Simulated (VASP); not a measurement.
These are LDA (Ceperley-Alder, Perdew-Zunger), VASP's LDA PAW potentials (set 64) (plane waves; VASP) values and carry that method's errors.

VASP input:

File POSCAR:
```
LaAlO3
1
    3.7415243827     0.0000000000     0.0000000000
    0.0000000000     3.7415243827     0.0000000000
    0.0000000000     0.0000000000     3.7415243827
La Al O
1 1 3
Direct
  0.0000000000   0.0000000000   0.0000000000
  0.5000000000   0.5000000000   0.5000000000
  0.5000000000   0.0000000000   0.5000000000
  0.0000000000   0.5000000000   0.5000000000
  0.5000000000   0.5000000000   0.0000000000
```

### INCAR
```
SYSTEM  =  LaAlO3
PREC  =  Accurate; ENCUT  =  520; LREAL  =  F
LASPH  =  T
EDIFF  =  1E-6; NELM  =  100; ALGO  =  Normal
LMAXMIX  =  6
ISMEAR  =  0; SIGMA  =  0.05
IBRION  =  2; NSW  =  60; ISIF  =  3
EDIFFG  =  -0.02
LWAVE  =  F; LCHARG  =  F
```

File KPOINTS:
```
K-points
0
gamma
 5 5 5
```

POTCAR, in this order: La Al O (LDA.64 set). Program: vasp_std.

Question: What will the output report for the number of irreducible k-points (NKPTS), largest plane-wave count, number of space-group operations, FFT grid (NGX, NGY, NGZ)?

Answer: 
```json
{
 "number of irreducible k-points (NKPTS)": "10",
 "largest_plane_wave_count": "1416",
 "number_of_space_group_operations": "48",
 "FFT grid (NGX, NGY, NGZ)": "28 × 28 × 28"
}
```

The compound is LaAlO3 in the cubic perovskite structure, the ideal cubic form; the compound distorts at low or room temperature. It was relaxed first, which changed the volume by -5 %. The start is the result of an earlier pass.
